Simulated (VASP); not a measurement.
# PrGa3Cu: Ga into a neighbouring Ga vacancy, part 2 of 4

Wanted: the minimum-energy path in PrGa3Cu for this move: Ga into a neighbouring Ga vacancy. The start is a cell from a database of measured crystal structures.

VASP 6.6.1; PBE, 4f electrons in the core; plane waves and PAW (Pr_3, Ga, Cu).

Still holding for the runs below: The data set Pr_3 holds the 4f electrons frozen in the core, so no f bands or f moments appear.

So far. Step 2 (Relax the host): The run ended after 11 ionic steps, 0.025 eV below its first step, once forces and stress met EDIFFG = -0.02.

## (3) Relax the start

System of this step: Pr4Ga11Cu4. The cell holds 19 atoms: 4 Pr, 11 Ga and 4 Cu. Cell: a = 6.060 Å, b = 12.121 Å, c = 12.121 Å, α = 138.8°, β = 138.8°, γ = 59.7°. It derives from PrGa3Cu. Nearest the centre at fractional (0.572, 0.411, -0.125): Ga9 at 1.38 Å, Ga14 at 2.51 Å, Ga13 at 2.52 Å, Pr3 at 2.98 Å, Pr2 at 3.00 Å, Cu18 at 3.11 Å, Cu17 at 3.13 Å, Ga5 at 3.31 Å.

A path needs two true minima; the start is relaxed with symmetry off.

INCAR

```
SYSTEM = Pr4Ga11Cu4
PREC = Normal
ENCUT = 300
EDIFF = 1E-05
NELM = 120
ISMEAR = 1
SIGMA = 0.15
LREAL = Auto
ALGO = Fast
GGA = PE
NBANDS = 79
LASPH = .TRUE.
LORBIT = 11
LWAVE = .FALSE.
LCHARG = .FALSE.
KPAR = 3
IBRION = 2
NSW = 60
ISIF = 2
EDIFFG = -0.05
POTIM = 0.4
MAXMIX = 40
ISYM = 0
```

POSCAR

```
Pr4Ga11Cu4
1.0
   -2.1330396053      2.1330396053      5.2563718982
    4.2660792106     -4.2660792106     10.5127437964
    4.2660792106      4.2660792106    -10.5127437964
Pr Ga Cu
4 11 4
Direct
    0.1537061134      0.0757371985      0.0027360072
    0.1543192536      0.0719827115      0.4990675247
    0.1526435550      0.5737009370      0.0001035257
    0.1503989503      0.5758223193      0.5007560918
    0.7414661000      0.3693886208      0.4978918253
    0.7427768926      0.8726990739      0.0014968506
    0.7419567903      0.8697484221      0.4975642724
    0.4081095631      0.4503753685      0.2523873465
    0.3909390935      0.4435423691      0.7392168535
    0.4015425923      0.9492808563      0.2495111497
    0.3941958672      0.9546689592      0.7523577105
    0.9044208427      0.2054829078      0.2563043241
    0.8927197357      0.1990182077      0.7449319236
    0.8930737466      0.6996694127      0.2473785345
    0.8955114711      0.6998014264      0.7476165578
    0.5144958595      0.2573883321      0.0003072359
    0.5200805412      0.2593430991      0.5034807488
    0.5177683484      0.7552511368     -0.0002029450
    0.5120072575      0.7605767928      0.4995484688
```

KPOINTS

```
Automatic mesh
0
Gamma
4 4 4
0 0 0
```

PAW data sets: Pr_3, Ga and Cu (PBE family, release 64).

Started as:

```
$ mpirun -np 3 vasp_std
```

What it wrote:

```text
[banner, memory and clock lines left out]
running    3 mpi-ranks, on    1 nodes
 distrk:  each k-point on    1 cores,    3 groups
 distr:  one band on    1 cores,    1 groups

 POSCAR found type information on POSCAR PrGaCu
 POSCAR found :  3 types and      19 ions
 LDA part: xc-table for (Slater+PW92), standard interpolation
 POSCAR, INCAR and KPOINTS ok, starting setup
 FFT: planning ... GRIDC
 FFT: planning ... GRID_SOFT
 FFT: planning ... GRID
 WAVECAR not read
 entering main loop
       N       E                     dE             d eps       ncg     rms          rms(c)
DAV:   1     0.894301455034E+03    0.89430E+03   -0.34056E+04  5688   0.993E+02
DAV:   2     0.136422633730E+02   -0.88066E+03   -0.85054E+03  5849   0.313E+02
DAV:   3    -0.756571192959E+02   -0.89299E+02   -0.84636E+02  8008   0.111E+02
DAV:   4    -0.836320102861E+02   -0.79749E+01   -0.78683E+01 10168   0.328E+01
DAV:   5    -0.840570751054E+02   -0.42506E+00   -0.42417E+00 10528   0.706E+00    0.337E+01
RMM:   6    -0.989048109320E+02   -0.14848E+02   -0.32789E+02  6427   0.105E+02    0.298E+01
RMM:   7    -0.762332443224E+02    0.22672E+02   -0.11392E+02  5921   0.672E+01    0.941E+00
RMM:   8    -0.747575147815E+02    0.14757E+01   -0.18870E+01  6037   0.274E+01    0.548E+00
RMM:   9    -0.747891440627E+02   -0.31629E-01   -0.27759E+00  6475   0.856E+00    0.331E+00
RMM:  10    -0.746599482203E+02    0.12920E+00   -0.12019E+00  7246   0.686E+00    0.113E+00
RMM:  11    -0.746798887254E+02   -0.19941E-01   -0.40818E-01  8726   0.198E+00    0.478E-01
RMM:  12    -0.746919590957E+02   -0.12070E-01   -0.11870E-01  7541   0.175E+00    0.842E-01
RMM:  13    -0.746822720702E+02    0.96870E-02   -0.74473E-02  8170   0.136E+00    0.726E-02
RMM:  14    -0.746871074965E+02   -0.48354E-02   -0.50551E-02  9814   0.416E-01    0.149E-01
RMM:  15    -0.746884265343E+02   -0.13190E-02   -0.15331E-02  9916   0.255E-01    0.775E-02
RMM:  16    -0.746892347420E+02   -0.80821E-03   -0.90453E-03  9554   0.209E-01    0.414E-02
RMM:  17    -0.746896809657E+02   -0.44622E-03   -0.43697E-03  9074   0.135E-01    0.328E-02
RMM:  18    -0.746899307233E+02   -0.24976E-03   -0.25229E-03  9287   0.106E-01    0.164E-02
RMM:  19    -0.746900764998E+02   -0.14578E-03   -0.14790E-03  8589   0.794E-02    0.154E-02
RMM:  20    -0.746901611211E+02   -0.84621E-04   -0.82557E-04  8144   0.572E-02    0.155E-02
RMM:  21    -0.746902113827E+02   -0.50262E-04   -0.49496E-04  8096   0.461E-02    0.230E-02
RMM:  22    -0.746902401398E+02   -0.28757E-04   -0.27764E-04  7748   0.343E-02    0.272E-02
RMM:  23    -0.746902551189E+02   -0.14979E-04   -0.15060E-04  7243   0.269E-02    0.303E-02
WARNING in EDDRMM: call to ZHEGV failed, returncode =   8  4     23
RMM:  24    -0.746902624065E+02   -0.72876E-05   -0.85080E-05  6526   0.225E-02
   1 F= -.74690262E+02 E0= -.74693475E+02  d E =-.746903E+02
 curvature:   0.00 expect dE= 0.000E+00 dE for cont linesearch  0.000E+00
 trial: gam= 0.00000 g(F)=  0.617E-01 g(S)=  0.000E+00 ort = 0.000E+00 (trialstep = 0.100E+01)
 search vector abs. value=  0.617E-01
 bond charge predicted
       N       E                     dE             d eps       ncg     rms          rms(c)
DAV:   1    -0.747389588798E+02   -0.48704E-01   -0.21993E+00  6752   0.497E+00    0.363E-01
RMM:   2    -0.747438880309E+02   -0.49292E-02   -0.67162E-02  7032   0.136E+00    0.250E-01
RMM:   3    -0.747448666949E+02   -0.97866E-03   -0.15154E-02  8476   0.511E-01    0.168E-01
RMM:   4    -0.747447231488E+02    0.14355E-03   -0.27280E-03  9389   0.205E-01    0.693E-02
RMM:   5    -0.747447512681E+02   -0.28119E-04   -0.86571E-04  7962   0.159E-01    0.758E-02
RMM:   6    -0.747447168748E+02    0.34393E-04   -0.41113E-04  9057   0.898E-02    0.226E-02
RMM:   7    -0.747447355305E+02   -0.18656E-04   -0.20402E-04  8614   0.387E-02    0.323E-02
RMM:   8    -0.747447408657E+02   -0.53352E-05   -0.93128E-05  7085   0.312E-02
   2 F= -.74744741E+02 E0= -.74748119E+02  d E =-.544785E-01
[...]
WARNING in EDDRMM: call to ZHEGV failed, returncode =   8  4     54
[...]
WARNING in EDDRMM: call to ZHEGV failed, returncode =   6  3     45
[... from here on, the cycles between the ionic steps are left out ...]
   3 F= -.74824649E+02 E0= -.74828308E+02  d E =-.134387E+00
[...]
WARNING in EDDRMM: call to ZHEGV failed, returncode =   8  4     23
   4 F= -.74826369E+02 E0= -.74830020E+02  d E =-.136107E+00
[...]
WARNING in EDDRMM: call to ZHEGV failed, returncode =   6  3     19
WARNING in EDDRMM: call to ZHEGV failed, returncode =   6  3     18
   5 F= -.74867426E+02 E0= -.74871002E+02  d E =-.410567E-01
[...]
WARNING in EDDRMM: call to ZHEGV failed, returncode =   6  3     55
   6 F= -.74898391E+02 E0= -.74901369E+02  d E =-.720215E-01
   7 F= -.74911167E+02 E0= -.74914131E+02  d E =-.127761E-01
   8 F= -.74914975E+02 E0= -.74917918E+02  d E =-.165837E-01
 curvature:  -2.99 expect dE=-0.759E-02 dE for cont linesearch -0.795E-06
 trial: gam= 0.30695 g(F)=  0.254E-02 g(S)=  0.000E+00 ort =-0.501E-04 (trialstep = 0.281E+01)
 search vector abs. value=  0.340E-02
 bond charge predicted
       N       E                     dE             d eps       ncg     rms          rms(c)
DAV:   1    -0.749164785376E+02   -0.15120E-02   -0.12792E+00  5702   0.395E+00    0.330E-01
RMM:   2    -0.749196954091E+02   -0.32169E-02   -0.51754E-02  7353   0.109E+00    0.187E-01
RMM:   3    -0.749198700138E+02   -0.17460E-03   -0.60828E-03  9267   0.324E-01    0.753E-02
RMM:   4    -0.749198382738E+02    0.31740E-04   -0.79243E-04  9486   0.105E-01    0.390E-02
WARNING in EDDRMM: call to ZHEGV failed, returncode =   8  4     63
RMM:   5    -0.749198370278E+02    0.12460E-05   -0.30787E-04  9533   0.555E-02    0.225E-02
WARNING in EDDRMM: call to ZHEGV failed, returncode =   6  3     25
WARNING in EDDRMM: call to ZHEGV failed, returncode =   8  4     28
WARNING in EDDRMM: call to ZHEGV failed, returncode =   8  4     48
RMM:   6    -0.749198445130E+02   -0.74851E-05   -0.18672E-04  8876   0.391E-02    0.149E-02
WARNING in EDDRMM: call to ZHEGV failed, returncode =   6  3     58
RMM:   7    -0.749198505503E+02   -0.60373E-05   -0.87616E-05  7108   0.283E-02
   9 F= -.74919851E+02 E0= -.74922884E+02  d E =-.487594E-02
 trial-energy change:   -0.004876  1 .order   -0.004975   -0.007104   -0.002847
 step:   5.3833(harm=  4.6946)  dis= 0.01571  next Energy=   -74.921075 (dE=-0.610E-02)
 reached required accuracy - stopping structural energy minimisation
```

Elapsed: 19 min, on 3 MPI ranks of Intel Xeon 6975P-C (Granite Rapids), shared host; peak memory 1.5 GiB.

OUTCAR, selected parts (step 3):

```text
 Found     36 irreducible k-points:

   k-points           NKPTS =     36   k-points in BZ     NKDIM =     36   number of bands    NBANDS=     79

   dimension x,y,z NGX =    28 NGY =   54 NGZ =   54
   dimension x,y,z NGXF=    56 NGYF=  108 NGZF=  108

   ENCUT  =  300.0 eV  22.05 Ry    4.70 a.u.   8.56 17.12 17.12*2*pi/ulx,y,z

   NELECT =     121.0000    total number of electrons

 E-fermi :   3.6302

 k-point     1 :       0.0000    0.0000    0.0000
  band No.  band energies     occupation
    ...
     55       2.3248      2.00000
     56       2.4648      2.00000
     57       2.5067      2.00000
     58       3.1597      2.00009
     59       3.2219      2.00081
     60       3.7431      0.04612
     61       3.8056     -0.06988
     62       3.9161     -0.02141
     63       4.8376     -0.00000
     64       4.8454     -0.00000
    ...

 k-point     2 :       0.2500    0.0000   -0.0000
  band No.  band energies     occupation
    ...
     57       2.6816      2.00000
     58       2.8603      2.00000
     59       3.0082      2.00000
     60       3.3232      2.01370
     61       3.4122      2.05932
     62       3.8433     -0.06197
     63       4.4285     -0.00000
     64       4.5416     -0.00000
     65       4.8329     -0.00000
     66       5.2508     -0.00000
    ...

  Total       -3.5902400     -3.6188322     -6.6581684     -0.0714681      0.2047219     -0.2116315
  in kB      -15.0324636    -15.1521799    -27.8779897     -0.2992395      0.8571781     -0.8861088
  external PRESSURE =     -19.3542111 kB  Pullay stress =       0.0000000 kB

  energy-cutoff  :      300.00
  volume of cell :      382.65
      direct lattice vectors                 reciprocal lattice vectors
    -2.133039605  2.133039605  5.256371898     0.000000000  0.234407274  0.095122645
     4.266079211 -4.266079211 10.512743796     0.117203637  0.000000000  0.047561323
     4.266079211  4.266079211-10.512743796     0.117203637  0.117203637  0.000000000

 POSITION                                       TOTAL-FORCE (eV/Angst)
 -----------------------------------------------------------------------------------
      4.28220      4.24924     -8.97547        -0.023907     -0.001189     -0.018829
      2.13695      2.13797     -3.66637        -0.026880     -0.001943     -0.031268
      6.39522      2.13106     -3.65524         0.008720      0.003361      0.004569
      4.25813     -0.00674      1.58855         0.011036      0.016231     -0.013460
      2.12572      2.13287      2.58968         0.018099      0.004524      0.018926
      6.40800      2.12248      2.60065        -0.000487     -0.011313      0.029140
      4.26244      0.00033      7.85019        -0.000926      0.001205     -0.030383
      2.10184     -0.13135      4.12646         0.006225      0.019182     -0.019716
      4.26672      2.27718     -1.14738         0.002796     -0.034436     -0.027814
      4.25866     -2.12350      9.49436         0.010576     -0.007249      0.028908
      6.41945     -0.02435      4.25214        -0.014889      0.002144      0.030355
      0.01663      2.11661      4.25431         0.017571     -0.004119      0.022197
      2.26817      4.29627     -1.13699        -0.022473      0.007288     -0.008046
      1.98440     -0.01186      9.36099         0.021158      0.025110     -0.015235
      4.25738      2.13374      4.23948        -0.011025     -0.019411      0.012731
      4.29311      4.23811     -5.02177         0.003792     -0.001487     -0.013062
      2.16258      2.16899      0.15877         0.005463      0.003439      0.006155
      6.36997      2.15397      0.17955         0.007769     -0.004590      0.008976
      4.23388     -0.04095      5.41445        -0.012620      0.003253      0.015856
 -----------------------------------------------------------------------------------
    total drift:                               -0.012080     -0.002384     -0.018135

  FREE ENERGIE OF THE ION-ELECTRON SYSTEM (eV)
  ---------------------------------------------------
  free  energy   TOTEN  =       -74.9198505503 eV

  energy  without entropy=      -74.9289497317  energy(sigma->0) =      -74.92288361

 total charge
# of ion       s       p       d       tot
------------------------------------------
    1        2.059   5.773   0.824   8.657
    2        2.059   5.774   0.820   8.653
    3        2.060   5.774   0.837   8.671
    4        2.059   5.773   0.819   8.652
    5        1.154   1.162   0.089   2.405
    6        1.159   1.166   0.088   2.413
    7        1.153   1.162   0.089   2.405
    8        1.130   1.075   0.083   2.288
    9        1.133   1.077   0.082   2.291
   10        1.125   1.119   0.089   2.334
   11        1.125   1.113   0.090   2.328
   12        1.124   1.113   0.090   2.328
   13        1.130   1.075   0.083   2.288
   14        1.133   1.075   0.082   2.290
   15        1.126   1.117   0.089   2.331
   16        0.475   0.341   9.158   9.974
   17        0.467   0.416   9.135  10.019
   18        0.469   0.417   9.136  10.022
   19        0.467   0.414   9.135  10.017
--------------------------------------------------
tot         22.607  36.937  40.820 100.365

[... 1 part as in an earlier step ...]

[... 7 further parts left out ...]
```

CONTCAR:

```
Pr4Ga11Cu4
   1.00000000000000
    -2.1330396053000000    2.1330396053000000    5.2563718982000003
     4.2660792106000001   -4.2660792106000001   10.5127437964000006
     4.2660792106000001    4.2660792106000001  -10.5127437964000006
  Pr              Ga              Cu
     4    11     4
Direct
     0.1422834626796370    0.0750047190760680    0.9999169135400749
     0.1524004509048001    0.0760811216034685    0.5010363791732250
     0.1518400260183874    0.5756946420520621    0.9993107419010487
     0.1495266747670108    0.5746215607711910    0.4982779010056400
     0.7462984487100276    0.3723113430958928    0.4991230388139943
     0.7449048190404890    0.8747308349147302    0.9998023622879060
     0.7468080224672907    0.8729381613893755    0.4996117674624952
     0.3617307874964399    0.4426033000176002    0.2309490514984003
     0.4246463495781808    0.4455047791242045    0.7669697219707545
     0.4053651417448144    0.9506949265037234    0.2502489236155543
     0.3987666594003776    0.9546202116827239    0.7495288165566543
     0.9008306684624532    0.2042893197591797    0.2500238073437315
     0.8989227098095210    0.2117609185828531    0.7693759578961874
     0.8876615314754422    0.6778003245195877    0.2311888290336020
     0.9034336372266286    0.7006154853757643    0.7490617180982735
     0.5157593376610032    0.2643257776222088    0.9998890922396964
     0.5235306447082929    0.2610137110024991    0.5076759426506383
     0.5219856471166572    0.7551231186872850    0.9990367129580777
     0.5054375547325380    0.7537438958195809    0.4914263283540480
```

The steps of the relaxation:

```
step  energy less that of the first step (eV)  largest force (eV/Å)
   1                                   0.0000                0.6269
   2                                  -0.0545                0.4893
   3                                  -0.1344                0.3591
   4                                  -0.1361                0.3855
   5                                  -0.1772                0.2681
   6                                  -0.2081                0.1606
   7                                  -0.2209                0.1034
   8                                  -0.2247                0.0925
   9                                  -0.2296                0.0444
```

The atoms that moved most (Å):

```
atom      dx      dy      dz  length
 Ga9   0.055   0.182  -0.094   0.212
 Ga8  -0.026  -0.157  -0.100   0.188
Ga13   0.145   0.063  -0.090   0.182
Ga14  -0.151   0.013  -0.088   0.175
Cu16   0.025  -0.029   0.084   0.092
Ga11  -0.022  -0.002   0.053   0.058
Cu19  -0.050  -0.020  -0.021   0.057
 Ga6  -0.003  -0.011   0.050   0.052
```

The relaxed structure:

```
Pr Ga Cu
1.0
    -2.13304    2.13304    5.25637
     4.26608   -4.26608   10.51274
     4.26608    4.26608  -10.51274
Pr Ga Cu
4 11 4
Direct
  0.14228 0.07500 0.99992
  0.15240 0.07608 0.50104
  0.15184 0.57569 0.99931
  0.14953 0.57462 0.49828
  0.74630 0.37231 0.49912
  0.74490 0.87473 0.99980
  0.74681 0.87294 0.49961
  0.36173 0.44260 0.23095
  0.42465 0.44550 0.76697
  0.40537 0.95069 0.25025
  0.39877 0.95462 0.74953
  0.90083 0.20429 0.25002
  0.89892 0.21176 0.76938
  0.88766 0.67780 0.23119
  0.90343 0.70062 0.74906
  0.51576 0.26433 0.99989
  0.52353 0.26101 0.50768
  0.52199 0.75512 0.99904
  0.50544 0.75374 0.49143
```

Numbers from this step:

- electronic cycles: 97
- electrons: 121
- free energy (TOTEN): -74.9199 eV
- energy at zero smearing: -74.9229 eV
- Fermi energy: 3.630 eV

The run ended after 9 ionic steps, 0.230 eV below its first step, once the forces on the free atoms met EDIFFG = -0.05.

(Continued in part 3 of 4.)

[Lines on the potential files, build, host, timing and source positions are cut from VASP's logs without a mark.]

[Logs are printed without paths, hosts, clocks, repeated set-up lines and the standing remarks that a program may print on its own settings, such as how far it seeks lower states.]

[Hosts, paths, dates, database ids (printed as entryN), source tags and the programs' standing remarks are cut or masked in the printed files.]

[Runs that stopped without an error message from VASP are left out.]
